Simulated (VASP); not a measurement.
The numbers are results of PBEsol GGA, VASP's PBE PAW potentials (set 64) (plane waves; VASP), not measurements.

The input files of a VASP run:

**KPOINTS**
```
Automatic mesh
0
G
 4 4 4
```

### INCAR
```
LASPH = .TRUE.
ISMEAR = -1   # Fermi-Dirac
SYSTEM = CdAs2
EDIFF = 1E-6
PREC = Accurate
SIGMA = 0.1   # width (eV)
LMAXMIX = 4   # l cut-off of mixed one-centre charges
LCHARG = .FALSE.
ISIF = 2   # forces and stress, cell fixed
ALGO = Normal   # blocked Davidson
LWAVE = .FALSE.
ENCUT = 300   # plane-wave cut-off (eV)
LREAL = .FALSE.
GGA = PS   # PBEsol
NELM = 100   # most electronic steps
```

File POSCAR:
```
CdAs2
1
   -4.0190600000     4.0190600000     2.3628150000
    4.0190600000    -4.0190600000     2.3628150000
    4.0190600000     4.0190600000    -2.3628150000
Cd As
2 4
Direct
  0.7500000000   0.2500000000   0.5000000000
  0.0000000000   0.0000000000   0.0000000000
  0.3750000000   0.5632900000   0.6882900000
  0.3132900000   0.1250000000   0.6882900000
  0.8750000000   0.6867100000   0.3117100000
  0.4367100000   0.6250000000   0.3117100000
```

POTCAR, in this order: Cd As (PBE.64 set). Program: vasp_std.

At this cut-off the stress carries a Pulay error, which pulls relaxed volumes low.

Task: Predict the energy per atom (σ→0), band gap (on the k-mesh).

Result: 
```json
{
  "energy per atom (σ→0)": "-3.845 eV/atom",
  "band gap (on the k-mesh)": "0.18 eV"
}
```

File OSZICAR:
```
...
DAV:   8    -0.230752284990E+02    0.65404E-02   -0.72472E-02   758   0.287E+00    0.427E-01
DAV:   9    -0.230739723256E+02    0.12562E-02   -0.13763E-02   794   0.132E+00    0.863E-02
DAV:  10    -0.230737356080E+02    0.23672E-03   -0.11917E-03   798   0.346E-01    0.449E-02
DAV:  11    -0.230737730795E+02   -0.37472E-04   -0.78808E-04   856   0.223E-01    0.286E-02
DAV:  12    -0.230737490001E+02    0.24079E-04   -0.19574E-04   774   0.128E-01    0.851E-03
DAV:  13    -0.230737508709E+02   -0.18708E-05   -0.10293E-05   756   0.179E-02    0.265E-03
DAV:  14    -0.230737507037E+02    0.16725E-06   -0.12746E-06   448   0.927E-03
   1 F= -.23073751E+02 E0= -.23069554E+02  d E =-.839409E-02
```

The structure comes from a computed database's CdAs2 entry; how it stands against other phases isn't given here. The cell was not relaxed at this level.
